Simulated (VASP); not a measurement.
These are r2SCAN meta-GGA, VASP's PBE PAW potentials (set 64) (plane waves; VASP 6.6.1) values and carry that method's errors.

The input files of a VASP run:

**POSCAR**
```
Sn
1
   -2.9401400000     2.9401400000     1.5993000000
    2.9401400000    -2.9401400000     1.5993000000
    2.9401400000     2.9401400000    -1.5993000000
Sn
2
Direct
  0.7500000000   0.2500000000   0.5000000000
  0.0000000000   0.0000000000   0.0000000000
```

KPOINTS:
```
Automatic
0
Gamma
 12 12 12
0 0 0
```

INCAR:
```
# general
SYSTEM =Sn
PREC   =Accurate
ENCUT  =400
LREAL  =.FALSE.
LASPH  =.TRUE.

# electronic loop
EDIFF  =1E-6
NELM   =100
ALGO   =Normal
LMAXMIX=4
LMIXTAU=.TRUE.

# smearing
ISMEAR =1
SIGMA  =0.1

# functional
METAGGA=R2SCAN

# ions
IBRION =2
NSW    =60
ISIF   =3
EDIFFG =-0.01

# output
LWAVE  =.FALSE.
LCHARG =.FALSE.
```

POTCAR, in this order: Sn_d (PBE.64 set). Program: vasp_std.

The run wrote:

File OSZICAR:
```
       N       E                     dE             d eps       ncg     rms          rms(c)
DAV:   1     0.145964008272E+03    0.14596E+03   -0.13519E+04  5882   0.213E+03
DAV:   2    -0.364406687242E+02   -0.18240E+03   -0.18028E+03  5882   0.413E+02
DAV:   3    -0.529169893076E+02   -0.16476E+02   -0.16345E+02  6758   0.135E+02
DAV:   4    -0.534004029925E+02   -0.48341E+00   -0.48259E+00  6700   0.255E+01
DAV:   5    -0.534200473113E+02   -0.19644E-01   -0.19641E-01  7978   0.452E+00    0.379E+00
DAV:   6    -0.494084251537E+02    0.40116E+01   -0.14114E+00  6238   0.219E+01    0.180E+00
DAV:   7    -0.488179758785E+02    0.59045E+00   -0.37664E-01  6216   0.724E+00    0.891E-01
DAV:   8    -0.492247199432E+02   -0.40674E+00   -0.26703E-01  5876   0.429E+00    0.478E-01
DAV:   9    -0.492375272732E+02   -0.12807E-01   -0.35630E-02  6124   0.146E+00    0.901E-02
DAV:  10    -0.492359919767E+02    0.15353E-02   -0.27179E-02  5974   0.150E+00    0.848E-02
DAV:  11    -0.492443698903E+02   -0.83779E-02   -0.11644E-02  5938   0.784E-01    0.384E-02
DAV:  12    -0.492448644614E+02   -0.49457E-03   -0.45258E-04  6140   0.166E-01    0.196E-02
DAV:  13    -0.492449700871E+02   -0.10563E-03   -0.14408E-04  6188   0.147E-01    0.516E-03
DAV:  14    -0.492450150425E+02   -0.44955E-04   -0.71423E-05  5966   0.112E-01    0.758E-03
DAV:  15    -0.492449829942E+02    0.32048E-04   -0.26811E-05  5928   0.756E-02    0.408E-03
DAV:  16    -0.492450133322E+02   -0.30338E-04   -0.33596E-06  4652   0.210E-02    0.282E-03
DAV:  17    -0.492450212728E+02   -0.79406E-05   -0.44914E-06  4632   0.191E-02    0.731E-04
DAV:  18    -0.492450243964E+02   -0.31235E-05   -0.34818E-07  3036   0.726E-03    0.576E-04
DAV:  19    -0.492450244198E+02   -0.23462E-07   -0.12695E-07  3000   0.432E-03
   1 F= -.49245024E+02 E0= -.49244837E+02  d E =-.492450E+02
       N       E                     dE             d eps       ncg     rms          rms(c)
DAV:   1    -0.492529241287E+02   -0.78997E-02   -0.17786E-01  6420   0.739E+00    0.478E-01
DAV:   2    -0.492466362905E+02    0.62878E-02   -0.10723E-02  7334   0.180E+00    0.218E-01
DAV:   3    -0.492449867180E+02    0.16496E-02   -0.46226E-03  7674   0.113E+00    0.302E-02
DAV:   4    -0.492449233949E+02    0.63323E-04   -0.99111E-04  5954   0.227E-01    0.126E-02
DAV:   5    -0.492450871949E+02   -0.16380E-03   -0.57354E-05  5946   0.539E-02    0.883E-03
DAV:   6    -0.492451306420E+02   -0.43447E-04   -0.21272E-05  4718   0.325E-02    0.550E-03
DAV:   7    -0.492451408656E+02   -0.10224E-04   -0.85938E-06  4652   0.356E-02    0.303E-03
DAV:   8    -0.492451436715E+02   -0.28059E-05   -0.34795E-06  4594   0.209E-02    0.190E-03
DAV:   9    -0.492451458162E+02   -0.21447E-05   -0.25082E-06  4608   0.179E-02    0.103E-03
DAV:  10    -0.492451466201E+02   -0.80391E-06   -0.22918E-07  2980   0.651E-03
   2 F= -.49245147E+02 E0= -.49244968E+02  d E =-.122200E-03
       N       E                     dE             d eps       ncg     rms          rms(c)
DAV:   1    -0.492456996541E+02   -0.55384E-03   -0.12292E-02  6418   0.196E+00    0.125E-01
DAV:   2    -0.492452817895E+02    0.41786E-03   -0.73028E-04  7370   0.469E-01    0.572E-02
DAV:   3    -0.492451645157E+02    0.11727E-03   -0.32128E-04  7674   0.298E-01    0.789E-03
DAV:   4    -0.492451496747E+02    0.14841E-04   -0.68723E-05  5954   0.600E-02    0.329E-03
DAV:   5    -0.492451609785E+02   -0.11304E-04   -0.38585E-06  4634   0.142E-02    0.226E-03
DAV:   6    -0.492451637801E+02   -0.28017E-05   -0.18608E-06  4614   0.128E-02    0.155E-03
DAV:   7    -0.492451640130E+02   -0.23282E-06   -0.75203E-07  3020   0.123E-02
   3 F= -.49245164E+02 E0= -.49244983E+02  d E =-.139593E-03
```

### OUTCAR
```
------------------------ aborting loop because EDIFF is reached ----------------------------------------
  FORCE on cell =-STRESS in cart. coord.  units (eV):
  Direction    XX          YY          ZZ          XY          YZ          ZX
  --------------------------------------------------------------------------------------
  Total        0.0122280      0.0122280     -0.0020182      0.0000000      0.0000000      0.0000000
  in kB        0.3556322      0.3556322     -0.0586971      0.0000000      0.0000000      0.0000000
  external PRESSURE =       0.2175224 kB  Pullay stress =       0.0000000 kB
  volume of cell :       55.09
      direct lattice vectors                 reciprocal lattice vectors
    -2.936562141  2.936562141  1.597083415     0.000000000  0.170267127  0.313070686
     2.936562141 -2.936562141  1.597083415     0.170267127  0.000000000  0.313070686
     2.936562141  2.936562141 -1.597083415     0.170267127  0.170267127  0.000000000
 POSITION                                       TOTAL-FORCE (eV/Angst)
 -----------------------------------------------------------------------------------
      0.00000      2.93656      0.79854         0.000000     -0.000000      0.000000
     -0.00000      0.00000      0.00000        -0.000000      0.000000     -0.000000
 -----------------------------------------------------------------------------------
    total drift:                                0.000000      0.000000      0.000000
  FREE ENERGIE OF THE ION-ELECTRON SYSTEM (eV)
  ---------------------------------------------------
  free  energy   TOTEN  =       -49.2451640130 eV

  energy  without entropy=      -49.2446208882  energy(sigma->0) =      -49.24498297

 reached required accuracy - stopping structural energy minimisation
```
(Selected blocks of OUTCAR.)

File CONTCAR:
```
Sn
   1.00000000000000
    -2.9365621411110290    2.9365621411110290    1.5970834147540676
     2.9365621411110290   -2.9365621411110290    1.5970834147540676
     2.9365621411110290    2.9365621411110290   -1.5970834147540676
  Sn
     2
Direct
     0.7500000000000000    0.2500000000000000    0.5000000000000000
     0.0000000000000000    0.0000000000000000    0.0000000000000000
```

File OUTCAR:
```
 val. band max:        7.7156189316   @ k =  -0.2500   0.2500   0.2500

 cond. band min:       7.7475643995   @ k =   0.4167   0.0833   0.0833


 Fermi energy:         7.7229140482

 k-point     1 :       0.0000    0.0000    0.0000
  band No.  band energies     occupation
      1     -14.6061      2.00000
      2     -14.5209      2.00000
      3     -14.4702      2.00000
      4     -14.4661      2.00000
      5     -14.3047      2.00000
      6     -14.3046      2.00000
      7     -14.2949      2.00000
      8     -14.2949      2.00000
      9     -14.2022      2.00000
     10     -14.0948      2.00000
     11      -3.8222      2.00000
     12       4.0131      2.00000
     13       5.6049      2.00000
     14       5.6050      2.00000
     15      11.1016      0.00000
     16      14.1950      0.00000
     17      14.1951      0.00000
     18      14.8827      0.00000

 k-point     2 :       0.0833    0.0000    0.0000
  band No.  band energies     occupation
      1     -14.6017      2.00000
      2     -14.5063      2.00000
      3     -14.4651      2.00000
      4     -14.4488      2.00000
      5     -14.3153      2.00000
      6     -14.3137      2.00000
      7     -14.2961      2.00000
      8     -14.2953      2.00000
      9     -14.2048      2.00000
     10     -14.0996      2.00000
     11      -3.6786      2.00000
     12       3.7893      2.00000
     13       5.6225      2.00000
     14       6.1006      2.00000
     15      11.3364      0.00000
     16      13.3554      0.00000
     17      13.7513      0.00000
     18      14.0748      0.00000

 k-point     3 :       0.1667    0.0000    0.0000
  band No.  band energies     occupation
      1     -14.5883      2.00000
      2     -14.4688      2.00000
      3     -14.4509      2.00000
      4     -14.4088      2.00000
      5     -14.3380      2.00000
      6     -14.3228      2.00000
      7     -14.3055      2.00000
      8     -14.3039      2.00000
      9     -14.2121      2.00000
...
```

Unless said otherwise, spin-orbit coupling is left out, though it shifts the bands of the heavy elements here.

The structure comes from a computed database's Sn entry (I4_1/amd); how it stands against other phases isn't given here. This run relaxes it. It is a metal: the "val. band max" and "cond. band min" in the log are only levels of the k-mesh on either side of the Fermi energy, not the edges of a gap. Symmetry was kept, so distortions that lower it aren't found.
